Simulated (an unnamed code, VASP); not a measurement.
## Cross-check of BP between VASP and the unnamed code

One calculation is typed for both programs; each brings its own data sets. How far apart do they land? The cell is generated by rule, not measured, and may not be a known phase. The structure shown is the end of the unnamed-code relaxation below.

Main program and level: unnamed code; plane waves, with VASP 6.6.1 beside it; r2SCAN.

## Step 1: Starting point

Symmetry: R3m, No. 160, trigonal system. Conventional cell: a = 3.217 Å, b = 3.217 Å, c = 7.853 Å, α = 90.00°, β = 90.00°, γ = 120.00°. B has 4 P at 1.96 to 1.97 Å nearest. P has 4 B at 1.96 to 1.97 Å nearest. Farther neighbours are not listed.

## Step 2: unnamed code: relaxation, r2SCAN

The unnamed code runs on its default PAW (the set named soft_2) files.

This run makes the geometry at which the two programs are then compared.

Contents of input.yaml:

```yaml
crystal:
  lattice:
    - [3.217, 0.0, 0.0]
    - [-1.6085, 2.786003724, 0.0]
    - [0.0, 0.0, 7.8814070448]
  atoms:
    - { symbol: B, position: [0.0, 0.0, 0.0] }
    - { symbol: P, position: [0.0, 0.0, 0.25] }
    - { symbol: B, position: [0.3333333333, 0.6666666667, 0.3333333333] }
    - { symbol: P, position: [0.3333333333, 0.6666666667, 0.5833333333] }
    - { symbol: B, position: [0.6666666667, 0.3333333333, 0.6666666667] }
    - { symbol: P, position: [0.6666666667, 0.3333333333, 0.9166666667] }
kpoints:
  mp_grid: { grid: [8, 8, 4] }
scf:
  occupations: { method: fixed }
  max_iter: 120
hamiltonian:
  xc: r2scan
output: {}
relax:
  f_tol: 0.01
  max_steps: 40
  cell: { fix: [a, b, angles] }
```

Launch:

```bash
$ dft run input.yaml --threads 4 --pin off --max-ram 10240MiB --backend cpu --events-out ev --progress --plain --runs-dir out
```

Numbers of over 12 decimals in the logs are rounded to 6 here.

Log:

```text
Engine: dft, aarch64-unknown-linux-gnu
Pseudopotentials: kind: paw
Pseudopotential: B, paw, valence charge 3, recommended cutoff 500 eV (meta_gga), B.paw
Pseudopotential: P, paw, valence charge 5, recommended cutoff 500 eV (meta_gga), P.paw
Functional definition: r2SCAN
  parameter k0 = 0.174
  parameter k1 = 0.065
  parameter a1 = 4.9479
  exchange = r2scan_x(k0 = k0, k1 = k1, a1 = a1)
  correlation = r2scan_c
Crystal: 6 atoms, lattice volume = 70.638 Å³
Basis set: ecut = 500 eV, 1811 PW (Γ), exchange–correlation on 96×96×240 points (64 copies of the dense FFT grid, shifted against one another)
Bands: 18, of which v1, the nominal top of the filled ones, is band 12 counted from 1 (11 counted from 0)
Symmetry: 18 space group operations
Space group: R3m (ITA 160), of the structure as read, at distance tolerance 4.1e-5 Å
k-points: 35 of 256 (time reversal used)
Non-local potential: B, projectors of the file, l = 0: 2, l = 1: 2, l = 2: 1
Non-local potential: P, projectors of the file, l = 0: 2, l = 1: 2, l = 2: 2
PAW form: soft (Blöchl's): semilocal exchange-correlation on the pseudo side does not see the compensation charge
PAW frozen core: B, regenerated for the run's functional (the file was generated under x = pbe(κ = 0.804, μ = 0.219515), c = pbe(β = 0.066725))
PAW frozen core: P, regenerated for the run's functional (the file was generated under x = pbe(κ = 0.804, μ = 0.219515), c = pbe(β = 0.066725))
PAW one-centre angular grid: B, 302 points (default); XC on 160 Gauss nodes
PAW one-centre angular grid: P, 302 points (default); XC on 160 Gauss nodes
Initial density: superposition of atomic densities (neutral atoms: chi_scale 0, normalization atom), corrected by the library's trained network
Initial wavefunctions: pseudopotential atomic-orbital guess
Functional: x = r2scan, c = r2scan; τ floored in thin density (d = 2e-4 eV/Å³)
SCF iter   1: F=—  HF=-2749.950243 eV  |F-HF|=—  |Δ(HF+E_count)|=         —  Δρ=4.40e-3  dr2=6.87e-3  dr2_τ=3.84e-1  ethr=1.77e-3  ⟨swp⟩=5.1  Hψ=3278  notcnv=0  defer=102
preconditioner: auto → none  [insulator: Δε(μ)=1.412 eV  Ē_g=11.418 eV  n_scr=10 (ndim 8)  ℏωp=21.6 eV  f_vac=0.000  ε∞_Penn≈4.6]
SCF iter   2: F=—  HF=-2750.056048 eV  |F-HF|=—  |Δ(HF+E_count)|=   1.06e-1  Δρ=2.91e-3  dr2=2.77e-3  dr2_τ=1.03e-4  ethr=2.86e-5  ⟨swp⟩=3.0  Hψ=1479  notcnv=0  defer=136
SCF iter   3: F=—  HF=-2750.056306 eV  |F-HF|=—  |Δ(HF+E_count)|=   2.58e-4  Δρ=8.43e-4  dr2=3.82e-4  dr2_τ=2.80e-5  ethr=1.15e-5  ⟨swp⟩=3.0  Hψ=1069  notcnv=0  defer=101
automatic band count: iteration 3 solves 17 bands in place of 18: the levels show a gap, and the empty bands left out lie too high to hold charge; the band table lists the bands solved (type scf.n_extra_bands for more)
SCF iter   4: F=—  HF=-2750.056287 eV  |F-HF|=—  |Δ(HF+E_count)|=   1.96e-5  Δρ=2.26e-4  dr2=1.84e-5  dr2_τ=1.03e-6  ethr=1.59e-6  ⟨swp⟩=2.4  Hψ=932  notcnv=0  defer=98
SCF iter   5: F=—  HF=-2750.056292 eV  |F-HF|=—  |Δ(HF+E_count)|=   4.89e-6  Δρ=2.96e-5  dr2=1.67e-7  dr2_τ=4.36e-8  ethr=7.67e-8  ⟨swp⟩=2.5  Hψ=990  notcnv=0  defer=95
SCF iter   6: F=-2750.056292 eV  HF=-2750.056292 eV  |F-HF|=3.00e-8  |Δ(HF+E_count)|=   2.75e-7  Δρ=1.35e-5  dr2=6.02e-8  dr2_τ=2.79e-9  ethr=4.17e-10  ⟨swp⟩=4.9  Hψ=2101  notcnv=0
SCF 1 converged in 6 iterations: F = -2750.056292 eV  dr2 = 6.02e-8
  greatest PAW one-centre occupation: 0.773 electrons in one spin orbital (limit 2), on the P atom at site 5 (counted from 0), in its partial waves of l = 0
relax step   1: F+E_penalty+E_count = -2750.05629183 eV  Δ(F+E_penalty+E_count) = +0.000e0 eV  max|allowed force component| = 7.834e-5 eV/Å  Δτ_max = 0.0000 Å  P = -1.454 GPa  Ω = 70.638 Å³  fix = [a, b, alpha, beta, gamma]  reactions: a -1.410, b -1.410 GPa  (6 SCF iters, dr2 threshold 1.00e-7 eV, accepted)
[...]
relax step   2: F+E_penalty+E_count = -2750.05743753 eV  Δ(F+E_penalty+E_count) = -1.146e-3 eV  max|allowed force component| = 3.832e-2 eV/Å  Δτ_max = 0.0017 Å  P = -0.891 GPa  Ω = 70.398 Å³  energy of the carried Pulay correction = +3.003e-5 eV  fix = [a, b, alpha, beta, gamma]  reactions: a -1.238, b -1.238 GPa  (4 SCF iters, dr2 threshold 6.00e-7 eV, accepted)
[...]
relax step   3: F+E_penalty+E_count = -2750.05752240 eV  Δ(F+E_penalty+E_count) = -8.487e-5 eV  max|allowed force component| = 1.959e-2 eV/Å  Δτ_max = 0.0005 Å  P = -0.885 GPa  Ω = 70.395 Å³  energy of the carried Pulay correction = +3.036e-5 eV  fix = [a, b, alpha, beta, gamma]  reactions: a -1.262, b -1.262 GPa  (3 SCF iters, dr2 threshold 9.70e-8 eV, accepted)
[...]
relax step   4: F+E_penalty+E_count = -2750.05755521 eV  Δ(F+E_penalty+E_count) = -3.280e-5 eV  max|allowed force component| = 2.408e-3 eV/Å  Δτ_max = 0.0004 Å  P = -0.863 GPa  Ω = 70.386 Å³  energy of the carried Pulay correction = +3.151e-5 eV  fix = [a, b, alpha, beta, gamma]  reactions: a -1.281, b -1.281 GPa  (3 SCF iters, dr2 threshold 4.25e-8 eV, accepted)
[...]
relax step   5: F+E_penalty+E_count = -2750.05752279 eV  Δ(F+E_penalty+E_count) = +3.242e-5 eV  max|allowed force component| = 2.414e-3 eV/Å  Δτ_max = 0.0000 Å  P = -0.863 GPa  Ω = 70.386 Å³  fix = [a, b, alpha, beta, gamma]  reactions: a -1.280, b -1.280 GPa  stress off target by 2.71e-2 GPa on what of the cell is left free  SCF on the basis re-selected at this cell (its energy is not comparable with the rows above)  (4 SCF iters)
basis re-selected at this cell: Δ(F+E_penalty+E_count) = +3.242e-5 eV, ΔP = +0.000 GPa vs the last step (what re-selecting the basis moved, of the pressure what is left beyond the Pulay correction that the steps carried, after the strain that the cell walked since its last selection, with what the two solves' SCF thresholds leave and, on support functions, any second-order correction that the steps lacked; it is no m [...]
SCF converged after 4 iterations
Free energy (F): -2750.057523 eV
Harris-Foulkes:  -2750.057523 eV  (|F-HF|=6.37e-12)
Internal energy: -2750.057523 eV  (E = F + TS)
E sigma→0 (E₀):  -2750.057523 eV
Fermi energy:    9.197275 eV
--- Per-component energies (eV) ---
  E_band       = 56.271271
  E_kinetic    = 363.691285
  E_local      = -201.339440  (includes V_loc(G=0)·N_el)
  E_nonlocal   = 132.382981
  E_hartree    = 51.303752
  E_xc         = -273.040613
  E_vxc        = -324.026890  (∫ρ·V_xc dr)
  E_paw        = -1967.455621  (= ΣΔE_a)
  E_vpaw       = -31.829372  (= ΣTr[D̂ρ^β])
  E_aug_tail   = -0.000003  (compensation charges beyond the density's cutoff)
  E_vtau       = 14.785212  (kinetic-family band-sum trace: ∫τ·v_τ [+ j·A + Jᵃ·Aᵃ] dr)
  E_ewald      = -855.272011
  E_core_change = -0.327853  (= ΣΔE_core)
  E_smearing   = -0.000000  (= −TS)
  E_closure    = 0.000000  (closes the sum)
  Σ components = -2750.057523   (vs F -2750.057523, Δ=0.00e0)
--- Forces (eV/Å), atoms counted from 1 ---
  atom   1  B     -0.00000000    -0.00000000     0.00241767
  atom   2  P      0.00000000     0.00000000    -0.00241094
  atom   3  B      0.00000000    -0.00000000     0.00241767
  atom   4  P     -0.00000000     0.00000000    -0.00241094
  atom   5  B     -0.00000000    -0.00000000     0.00241767
  atom   6  P      0.00000000     0.00000000    -0.00241094
  max |Σ_I F_I| component: 2.02e-5 eV/Å
--- Stress (GPa, compression-positive) ---
       -1.280262       0.000000       0.000000
        0.000000      -1.280262       0.000000
        0.000000       0.000000      -0.027066
  P = ⅓ Tr σ = -0.8625 GPa (-8.625 kbar)
--- Relaxed structure (4 steps of the walk, 4 accepted, 1 SCFs on fresh bases) ---
  F+E_penalty+E_count = -2750.05752279 eV   max|allowed force component| = 2.414e-3 eV/Å   (the final SCF, on the basis selected at the relaxed cell)
  cell:  # Å, volume = 70.3857 Å³
    - [3.217000, 0, 0]
    - [-1.608500, 2.786004, 0]
    - [0, 0, 7.853292]
  atoms:
    - { symbol: B, position: [0, 0, -9.854240791530492e-5] }
    - { symbol: P, position: [0, 0, 0.250099] }
    - { symbol: B, position: [0.333333, 0.666667, 0.333235] }
    - { symbol: P, position: [0.333333, 0.666667, 0.583432] }
    - { symbol: B, position: [0.666667, 0.333333, 0.666568] }
    - { symbol: P, position: [0.666667, 0.333333, 0.916765] }
```

Wall time 9 s (4 threads of Arm Neoverse V2, shared host); peak memory 0.46 GiB.

## Step 3: VASP: single point, r2SCAN

The same cell, functional and mesh now go to VASP, with its own data sets.

Lines of VASP's logs that name or quote its potential files are left out.

Contents of INCAR:

```
SYSTEM = BP
PREC = Accurate
ENCUT = 550
EDIFF = 1E-06
NELM = 120
ISMEAR = 0
SIGMA = 0.01
LREAL = .FALSE.
ALGO = Normal
METAGGA = R2SCAN
LASPH = .TRUE.
NBANDS = 18
LORBIT = 11
LWAVE = .FALSE.
LCHARG = .FALSE.
ISIF = 2
GGA_COMPAT = .FALSE.
EFERMI = MIDGAP
LMIXTAU = .TRUE.
KPAR = 2
```

Contents of POSCAR:

```
BP
1.0
    3.2170000000      0.0000000000      0.0000000000
   -1.6085000000      2.7860037240      0.0000000000
    0.0000000000      0.0000000000      7.8532915489
B P
3 3
Direct
    0.0000000000      0.0000000000      0.9999014576
    0.3333333333      0.6666666667      0.3332347909
    0.6666666667      0.3333333333      0.6665681243
    0.0000000000      0.0000000000      0.2500985424
    0.3333333333      0.6666666667      0.5834318757
    0.6666666667      0.3333333333      0.9167652091
```

Contents of KPOINTS:

```
Automatic mesh
0
Gamma
8 8 4
0 0 0
```

The projector-augmented-wave data sets are B and P (PBE family, release 64).

Launch:

```bash
$ mpirun -np 2 vasp_std
```

Log:

```text
[banner, memory and clock lines left out]
running    2 mpi-ranks, on    1 nodes
 distrk:  each k-point on    1 cores,    2 groups
 distr:  one band on    1 cores,    1 groups

 POSCAR found type information on POSCAR B P
 POSCAR found :  2 types and       6 ions
|                                                                             |
|               ----> ADVICE to this user running VASP <----                  |
|                                                                             |
|     You enforced a specific xc type in the INCAR file but a different       |
|     [... a line on the potential file left out ...]
|     I HOPE YOU KNOW WHAT YOU ARE DOING!                                     |
|                                                                             |

 LDA part: xc-table for (None), standard interpolation
 POSCAR, INCAR and KPOINTS ok, starting setup
 FFT: planning ... GRIDC
 FFT: planning ... GRID_SOFT
 FFT: planning ... GRID
 WAVECAR not read
 entering main loop
       N       E                     dE             d eps       ncg     rms          rms(c)
DAV:   1     0.564332580161E+02    0.56433E+02   -0.11936E+04  1260   0.130E+03
DAV:   2    -0.529924274138E+02   -0.10943E+03   -0.10669E+03  1646   0.203E+02
DAV:   3    -0.574599460192E+02   -0.44675E+01   -0.44462E+01  1708   0.417E+01
DAV:   4    -0.575055680960E+02   -0.45622E-01   -0.45528E-01  1690   0.424E+00
DAV:   5    -0.575060949009E+02   -0.52680E-03   -0.52627E-03  1744   0.431E-01    0.136E+01
DAV:   6    -0.542379669536E+02    0.32681E+01   -0.31408E+00  1566   0.102E+01    0.819E+00
DAV:   7    -0.511305190709E+02    0.31074E+01   -0.57988E-01  1608   0.542E+00    0.175E+00
DAV:   8    -0.515328120771E+02   -0.40229E+00   -0.11021E+00  1358   0.711E+00    0.666E-01
DAV:   9    -0.519188269425E+02   -0.38601E+00   -0.16538E-01  1332   0.340E+00    0.328E-01
DAV:  10    -0.519376974677E+02   -0.18871E-01   -0.89821E-03  1696   0.924E-01    0.170E-01
DAV:  11    -0.519336156080E+02    0.40819E-02   -0.14511E-02  1338   0.998E-01    0.740E-02
DAV:  12    -0.519321597183E+02    0.14559E-02   -0.30787E-03  1316   0.542E-01    0.600E-02
DAV:  13    -0.519322387668E+02   -0.79049E-04   -0.26291E-04  1628   0.125E-01    0.434E-02
DAV:  14    -0.519322990959E+02   -0.60329E-04   -0.12395E-05  1592   0.287E-02    0.299E-02
DAV:  15    -0.519322995819E+02   -0.48604E-06   -0.18179E-05  1482   0.390E-02    0.936E-03
DAV:  16    -0.519323041966E+02   -0.46146E-05   -0.92319E-07  1180   0.846E-03    0.530E-03
DAV:  17    -0.519323063855E+02   -0.21889E-05   -0.63641E-07   752   0.790E-03    0.243E-03
DAV:  18    -0.519323067196E+02   -0.33406E-06   -0.14166E-07   718   0.395E-03
   1 F= -.51932307E+02 E0= -.51932307E+02  d E =0.000000E+00
```

OUTCAR, selected parts (step 3):

```text
ion  position               nearest neighbor table
   1  0.000  0.000  1.000-   4 1.96   6 1.97   6 1.97   6 1.97
   2  0.333  0.667  0.333-   5 1.96   4 1.97   4 1.97   4 1.97
   3  0.667  0.333  0.667-   6 1.96   5 1.97   5 1.97   5 1.97
   4  0.000  0.000  0.250-   1 1.96   2 1.97   2 1.97   2 1.97
   5  0.333  0.667  0.583-   2 1.96   3 1.97   3 1.97   3 1.97
   6  0.667  0.333  0.917-   3 1.96   1 1.97   1 1.97   1 1.97

  LATTYP: Found a hexagonal cell.
 ALAT       =     3.2170000000
 C/A-ratio  =     2.4411848147

 Subroutine GETGRP returns: Found  6 space group operations
 (whereof  6 operations were pure point group operations)

The static configuration has the point symmetry C_3v.

 Found     35 irreducible k-points:

   k-points           NKPTS =     35   k-points in BZ     NKDIM =     35   number of bands    NBANDS=     18

   dimension x,y,z NGX =    28 NGY =   28 NGZ =   60
   dimension x,y,z NGXF=    56 NGYF=   56 NGZF=  120

   ENCUT  =  550.0 eV  40.42 Ry    6.36 a.u.   6.15  6.15 15.02*2*pi/ulx,y,z

   NELECT =      24.0000    total number of electrons

 k-points in reciprocal lattice and weights: Automatic mesh
   0.00000000  0.00000000  0.00000000       0.004
   0.12500000  0.00000000  0.00000000       0.023
   0.25000000  0.00000000  0.00000000       0.023
   0.37500000 -0.00000000  0.00000000       0.023
   0.50000000  0.00000000  0.00000000       0.012
   0.12500000  0.12500000  0.00000000       0.023
   0.25000000  0.12500000  0.00000000       0.047
   0.37500000  0.12500000  0.00000000       0.047
   0.25000000  0.25000000  0.00000000       0.023
[...]
0.25000000  0.25000000  0.50000000       0.023
   0.37500000  0.25000000  0.50000000       0.023

 average (electrostatic) potential at core
       1 -26.1312       2 -26.1312       3 -26.1312       4 -84.3654       5 -84.3654
       6 -84.3654

 E-fermi :   8.0901

 k-point     1 :       0.0000    0.0000    0.0000
  band No.  band energies     occupation
    ...
      8       5.7629      2.00000
      9       5.7629      2.00000
     10       7.3284      2.00000
     11       7.3284      2.00000
     12       7.3594      2.00000
     13      10.9539      0.00000
     14      10.9539      0.00000
     15      11.0108      0.00000
     16      11.5252      0.00000
     17      11.5252      0.00000
    ...

 k-point     2 :       0.1250    0.0000    0.0000
  band No.  band energies     occupation
    ...
      8       4.8983      2.00000
      9       5.6975      2.00000
     10       5.8420      2.00000
     11       6.6622      2.00000
     12       7.0195      2.00000
     13      11.0940      0.00000
     14      11.1384      0.00000
     15      11.7939      0.00000
     16      11.8416      0.00000
     17      12.0115      0.00000
    ...

 k-point     3 :       0.2500    0.0000    0.0000
  band No.  band energies     occupation
    ...
      8       3.0833      2.00000
      9       3.9050      2.00000
     10       5.2842      2.00000
     11       5.6337      2.00000
     12       6.1327      2.00000
     13       9.9119      0.00000
     14      11.2658      0.00000
     15      11.5142      0.00000
     16      12.6610      0.00000
     17      12.6866      0.00000
    ...

  Total       -0.7826927     -0.7826927     -0.2306933     -0.0000000     -0.0000000      0.0000000
  in kB      -17.8162953    -17.8162953     -5.2512303     -0.0000000     -0.0000000      0.0000000
  external PRESSURE =     -13.6279403 kB  Pullay stress =       0.0000000 kB

  energy-cutoff  :      550.00
  volume of cell :       70.39
      direct lattice vectors                 reciprocal lattice vectors
     3.217000000  0.000000000  0.000000000     0.310848617  0.179468533  0.000000000
    -1.608500000  2.786003724  0.000000000     0.000000000  0.358937065  0.000000000
     0.000000000  0.000000000  7.853291549     0.000000000  0.000000000  0.127335143

 POSITION                                       TOTAL-FORCE (eV/Angst)
 -----------------------------------------------------------------------------------
      0.00000      0.00000      7.85252        -0.000000      0.000000      0.002824
     -0.00000      1.85734      2.61699        -0.000000      0.000000      0.002824
      1.60850      0.92867      5.23475        -0.000000      0.000000      0.002824
      0.00000      0.00000      1.96410         0.000000     -0.000000     -0.002824
     -0.00000      1.85734      4.58186         0.000000     -0.000000     -0.002824
      1.60850      0.92867      7.19962         0.000000     -0.000000     -0.002824
 -----------------------------------------------------------------------------------
    total drift:                               -0.000000      0.000000     -0.000456

  FREE ENERGIE OF THE ION-ELECTRON SYSTEM (eV)
  ---------------------------------------------------
  free  energy   TOTEN  =       -51.9323067196 eV

  energy  without entropy=      -51.9323067196  energy(sigma->0) =      -51.93230672

 total charge
# of ion       s       p       d       tot
------------------------------------------
    1        0.678   1.265   0.000   1.943
    2        0.678   1.265   0.000   1.943
    3        0.678   1.265   0.000   1.943
    4        0.985   1.585   0.000   2.570
    5        0.985   1.585   0.000   2.570
    6        0.985   1.585   0.000   2.570
--------------------------------------------------
tot          4.988   8.550   0.000  13.538

[... 3 further parts left out ...]
```

The run ends at a pressure of -1.36 GPa, with forces up to 0.0028 eV/Å.

## Step 4: Differences

Known differences besides the potentials themselves: VASP keeps PBE cores, the unnamed code makes them for the functional; fixed occupations in the unnamed code, narrow Gaussian smearing in VASP; the cutoff is 500 eV in the unnamed code and 550 eV in VASP; the unnamed code's pressure holds a Pulay correction, VASP's none. Total energies have different zeros and are not compared.

Both answers:

| quantity | unnamed code | VASP | difference |
| --- | --- | --- | --- |
| pressure (GPa) | -0.86 | -1.36 | +0.50 |
| gap on the k mesh (eV) | 1.431 | 1.461 | -0.030 |

A gap on the mesh is an upper bound, since the band edges may lie between its points.

## Step 5: Outcome

```
difference in gap on the k mesh (single point, r2SCAN) : -0.030 eV
difference in pressure (single point, r2SCAN)          : 0.50 GPa
```

What this shows: The difference in pressure is 0.50 GPa (single point, r2SCAN), within the 1 GPa picked in this series as the mark of a large difference. Such differences can come from data sets, numerical settings and the points named under the comparisons, not from the functional's error against experiment.

[Lines on the potential files, build, host, timing and source positions are cut from VASP's logs without a mark.]

[Logs are printed without paths, hosts, clocks, repeated set-up lines and the standing remarks that a program may print on its own settings, such as how far it seeks lower states.]

[Hosts, paths, dates, database ids (printed as entryN), source tags and the programs' standing remarks are cut or masked in the printed files.]

[VASP runs that did not converge can be left out without a line of their own.]
